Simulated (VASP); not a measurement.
Computed with PBE GGA, VASP's PBE PAW potentials (set 64) (plane waves; VASP).

VASP ran on this input.

File POSCAR:
```
NiPt3
1
    3.8739629832    -0.0000000000    -0.0000000000
    0.0000000000     3.8739629832    -0.0000000000
    0.0000000000     0.0000000000     3.8739629832
Ni Pt
1 3
Direct
  0.0000000000   0.0000000000   0.0000000000
  0.0000000000   0.5000000000   0.5000000000
  0.5000000000   0.0000000000   0.5000000000
  0.5000000000   0.5000000000   0.0000000000
```

**KPOINTS**
```
Automatic mesh
0
G
 7 7 7
0 0 0
```

**INCAR**
```
SYSTEM = NiPt3
PREC = Accurate; ENCUT = 400; LREAL = F
LASPH = T
EDIFF = 1E-6; NELM = 100; ALGO = Normal
LMAXMIX = 6
ISMEAR = 1; SIGMA = 0.1
GGA = PE
ISPIN = 2
IBRION = 2; NSW = 60; ISIF = 3
EDIFFG = -0.02
LWAVE = F; LCHARG = F; LORBIT = 10
```

POTCAR, in this order: Ni Pt (PBE.64 set). Program: vasp_std. The INCAR's line for the spin-polarised start is left out here.

Output

**OUTCAR**
```
 ion  position               nearest neighbor table
   1  0.000  0.000  0.000-   2 2.74   3 2.74   4 2.74   2 2.74   3 2.74   2 2.74   4 2.74   2 2.74
                             3 2.74   4 2.74   3 2.74   4 2.74
   2  0.000  0.500  0.500-   1 2.74   3 2.74   4 2.74   1 2.74   4 2.74   1 2.74   3 2.74   1 2.74
                             3 2.74   4 2.74   4 2.74   3 2.74
   3  0.500  0.000  0.500-   1 2.74   2 2.74   4 2.74   1 2.74   4 2.74   2 2.74   4 2.74   4 2.74
                             1 2.74   2 2.74   1 2.74   2 2.74
   4  0.500  0.500  0.000-   1 2.74   2 2.74   3 2.74   2 2.74   3 2.74   1 2.74   3 2.74   3 2.74
                             1 2.74   2 2.74   2 2.74   1 2.74
  LATTYP: Found a simple cubic cell.
 ALAT       =     3.8739629832
 Subroutine PRICEL returns:
 Original cell was already a primitive cell.
 Subroutine GETGRP returns: Found 48 space group operations
The static configuration has the point symmetry O_h .
The dynamic configuration has the point symmetry O_h .
The overall configuration has the point symmetry O_h .
 Subroutine INISYM returns: Found 48 space group operations
 Subroutine IBZKPT returns following result:
 Found     20 irreducible k-points:

 Following reciprocal coordinates:
            Coordinates               Weight
  0.000000  0.000000  0.000000      1.000000
  0.142857  0.000000  0.000000      6.000000
  0.285714  0.000000  0.000000      6.000000
  0.428571  0.000000  0.000000      6.000000
  0.142857  0.142857  0.000000     12.000000
  0.285714  0.142857  0.000000     24.000000
  0.428571  0.142857  0.000000     24.000000
  0.285714  0.285714  0.000000     12.000000
  0.428571  0.285714  0.000000     24.000000
  0.428571  0.428571  0.000000     12.000000
  0.142857  0.142857  0.142857      8.000000
  0.285714  0.142857  0.142857     24.000000
  0.428571  0.142857  0.142857     24.000000
  0.285714  0.285714  0.142857     24.000000
  0.428571  0.285714  0.142857     48.000000
  0.428571  0.428571  0.142857     24.000000
  0.285714  0.285714  0.285714      8.000000
  0.428571  0.285714  0.285714     24.000000
  0.428571  0.428571  0.285714     24.000000
  0.428571  0.428571  0.428571      8.000000
   k-points           NKPTS =     20   k-points in BZ     NKDIM =     20   number of bands    NBANDS=     25
   number of dos      NEDOS =    301   number of ions     NIONS =      4
   total plane-waves  NPLWV =  21952
   dimension x,y,z NGX =    28 NGY =   28 NGZ =   28
   dimension x,y,z NGXF=    56 NGYF=   56 NGZF=   56
   ions per type =               1   3
   PREC   = accura    normal or accurate (medium, high low for compatibility)
   ISTART =      0    job   : 0-new  1-cont  2-samecut
   ICHARG =      2    charge: 1-file 2-atom 10-const
   ISPIN  =      2    spin polarized calculation?
   LNONCOLLINEAR =      F non collinear calculations
   LSORBIT =      F    spin-orbit coupling
   INIWAV =      1    electr: 0-lowe 1-rand  2-diag
   ENCUT  =  400.0 eV  29.40 Ry    5.42 a.u.   6.32  6.32  6.32*2*pi/ulx,y,z
   NELM   =    100;   NELMIN=  2; NELMDL= -5     # of ELM steps
   EDIFF  = 0.1E-05   stopping-criterion for ELM
   LREAL  =      F    real-space projection
   NLSPLINE    = F    spline interpolate recip. space projectors
   LMAXMIX     =    6 max onsite mixed and CHGCAR
   VOSKOWN=      0    Vosko Wilk Nusair interpolation
   EDIFFG = -.2E-01   stopping-criterion for IOM
   NSW    =     60    number of steps for IOM
   NBLOCK =      1;   KBLOCK =     60    inner block; outer block
   IBRION =      2    ionic relax: 0-MD 1-quasi-New 2-CG
   NFREE  =      1    steps in history (QN), initial steepest desc. (CG)
   ISIF   =      3    stress and relaxation
   ISYM   =      2    0-nonsym 1-usesym 2-fastsym
   TEIN   =    0.0    initial temperature
   TEBEG  =    0.0;   TEEND  =   0.0 temperature during run
   SMASS  =  -3.00    Nose mass-parameter (am)
   PSTRESS=    0.0 pullay stress
   NELECT =      40.0000    total number of electrons
...
```

**OSZICAR**
```
       N       E                     dE             d eps       ncg     rms          rms(c)
DAV:   1     0.248175317446E+03    0.24818E+03   -0.16261E+04  2024   0.139E+03
DAV:   2    -0.126356828979E+02   -0.26081E+03   -0.25139E+03  2294   0.328E+02
DAV:   3    -0.258600051753E+02   -0.13224E+02   -0.12708E+02  2239   0.792E+01
DAV:   4    -0.261457299809E+02   -0.28572E+00   -0.28411E+00  2195   0.115E+01
DAV:   5    -0.261532004202E+02   -0.74704E-02   -0.74671E-02  2266   0.196E+00    0.236E+01
DAV:   6    -0.299931100863E+02   -0.38399E+01   -0.50017E+01  2449   0.114E+02    0.267E+01
DAV:   7    -0.240486529149E+02    0.59445E+01   -0.12476E+01  2561   0.107E+02    0.900E+00
DAV:   8    -0.243841330111E+02   -0.33548E+00   -0.25987E+00  2711   0.169E+01    0.109E+01
DAV:   9    -0.240780557645E+02    0.30608E+00   -0.16412E+00  2729   0.170E+01    0.272E+00
DAV:  10    -0.240982850592E+02   -0.20229E-01   -0.52788E-02  2700   0.243E+00    0.239E+00
DAV:  11    -0.240848939678E+02    0.13391E-01   -0.80228E-03  2854   0.201E+00    0.184E+00
DAV:  12    -0.240758008627E+02    0.90931E-02   -0.52115E-03  2891   0.150E+00    0.107E+00
DAV:  13    -0.240735753043E+02    0.22256E-02   -0.11938E-03  3039   0.577E-01    0.769E-01
DAV:  14    -0.240715159434E+02    0.20594E-02   -0.18931E-03  2712   0.954E-01    0.258E-01
DAV:  15    -0.240712767040E+02    0.23924E-03   -0.74537E-04  3011   0.474E-01    0.192E-02
DAV:  16    -0.240712946374E+02   -0.17933E-04   -0.72026E-05  2838   0.119E-01    0.369E-02
DAV:  17    -0.240712894043E+02    0.52331E-05   -0.87508E-06  2184   0.635E-02    0.429E-03
DAV:  18    -0.240712896135E+02   -0.20912E-06   -0.63587E-07  1070   0.684E-03
   1 F= -.24071290E+02 E0= -.24071575E+02  d E =-.240713E+02  mag=     0.8750
       N       E                     dE             d eps       ncg     rms          rms(c)
DAV:   1    -0.240758194047E+02   -0.45300E-02   -0.82428E-02  2050   0.299E+00    0.607E-01
DAV:   2    -0.240884663937E+02   -0.12647E-01   -0.65729E-02  2480   0.538E+00    0.195E+00
DAV:   3    -0.240711202707E+02    0.17346E-01   -0.42828E-02  2494   0.494E+00    0.230E-01
DAV:   4    -0.240712327099E+02   -0.11244E-03   -0.19655E-03  2073   0.337E-01    0.187E-01
DAV:   5    -0.240711372462E+02    0.95464E-04   -0.14802E-04  2880   0.235E-01    0.721E-02
DAV:   6    -0.240711366796E+02    0.56665E-06   -0.44820E-05  2985   0.769E-02    0.228E-02
DAV:   7    -0.240711345356E+02    0.21440E-05   -0.10019E-05  2765   0.435E-02    0.922E-03
DAV:   8    -0.240711345306E+02    0.50031E-08   -0.67075E-07  1030   0.169E-02
   2 F= -.24071135E+02 E0= -.24071435E+02  d E =0.155083E-03  mag=     0.8687
       N       E                     dE             d eps       ncg     rms          rms(c)
DAV:   1    -0.240733885312E+02   -0.22540E-02   -0.35666E-02  2050   0.197E+00    0.399E-01
DAV:   2    -0.240795238249E+02   -0.61353E-02   -0.31892E-02  2470   0.358E+00    0.145E+00
DAV:   3    -0.240713415817E+02    0.81822E-02   -0.22113E-02  2492   0.309E+00    0.151E-01
DAV:   4    -0.240713970053E+02   -0.55424E-04   -0.83716E-04  2040   0.207E-01    0.136E-01
DAV:   5    -0.240713476866E+02    0.49319E-04   -0.53032E-05  2901   0.145E-01    0.679E-02
DAV:   6    -0.240713383857E+02    0.93010E-05   -0.45262E-05  3011   0.101E-01    0.221E-02
DAV:   7    -0.240713366124E+02    0.17733E-05   -0.85477E-06  2524   0.438E-02    0.369E-03
DAV:   8    -0.240713367401E+02   -0.12777E-06   -0.24060E-07  1024   0.494E-03
   3 F= -.24071337E+02 E0= -.24071627E+02  d E =-.471267E-04  mag=     0.8728
```

### OUTCAR
```
------------------------ aborting loop because EDIFF is reached ----------------------------------------
  FORCE on cell =-STRESS in cart. coord.  units (eV):
  Direction    XX          YY          ZZ          XY          YZ          ZX
  --------------------------------------------------------------------------------------
  Total        0.0094656      0.0094656      0.0094656     -0.0000000     -0.0000000      0.0000000
  in kB        0.2611367      0.2611367      0.2611367     -0.0000000     -0.0000000      0.0000000
  external PRESSURE =       0.2611367 kB  Pullay stress =       0.0000000 kB
  volume of cell :       58.07
      direct lattice vectors                 reciprocal lattice vectors
     3.872544275  0.000000000  0.000000000     0.258228164  0.000000000  0.000000000
    -0.000000000  3.872544275  0.000000000    -0.000000000  0.258228164  0.000000000
    -0.000000000 -0.000000000  3.872544275    -0.000000000 -0.000000000  0.258228164
 POSITION                                       TOTAL-FORCE (eV/Angst)
 -----------------------------------------------------------------------------------
      0.00000      0.00000      0.00000         0.000000      0.000000      0.000000
     -0.00000      1.93627      1.93627        -0.000000     -0.000000      0.000000
      1.93627      0.00000      1.93627         0.000000     -0.000000      0.000000
      1.93627      1.93627      0.00000         0.000000      0.000000      0.000000
 -----------------------------------------------------------------------------------
    total drift:                                0.000000      0.000000      0.000000
  FREE ENERGIE OF THE ION-ELECTRON SYSTEM (eV)
  ---------------------------------------------------
  free  energy   TOTEN  =       -24.0713367401 eV

  energy  without entropy=      -24.0722087337  energy(sigma->0) =      -24.07162740

 total charge

# of ion       s       p       d       tot
------------------------------------------
    1        0.387   0.399   8.309   9.095
    2        0.662   0.606   8.023   9.291
    3        0.662   0.606   8.023   9.291
    4        0.662   0.606   8.023   9.291
--------------------------------------------------
tot          2.373   2.217  32.378  36.968

 magnetization (x)

# of ion       s       p       d       tot
------------------------------------------
    1       -0.002  -0.003   0.637   0.632
    2       -0.004  -0.013   0.102   0.086
    3       -0.004  -0.013   0.102   0.086
    4       -0.004  -0.013   0.102   0.086
--------------------------------------------------
tot         -0.013  -0.040   0.944   0.890

 reached required accuracy - stopping structural energy minimisation
```
(Selected blocks of OUTCAR.)

**CONTCAR**
```
NiPt3
   1.00000000000000
     3.8725442753985990    0.0000000000000000    0.0000000000000000
    -0.0000000000000000    3.8725442753985990    0.0000000000000000
    -0.0000000000000000   -0.0000000000000000    3.8725442753985990
  Ni              Pt
     1     3
Direct
     0.0000000000000000    0.0000000000000000    0.0000000000000000
     0.0000000000000000    0.5000000000000000    0.5000000000000000
     0.5000000000000000    0.0000000000000000    0.5000000000000000
     0.5000000000000000    0.5000000000000000    0.0000000000000000
```

The run has a spin-polarised start.

The structure comes from a computed database's NiPt3 entry (Pm-3m); how it stands against other phases isn't given here. This run relaxes it. Symmetry was kept, so distortions that lower it aren't found. The start is the result of an earlier pass.
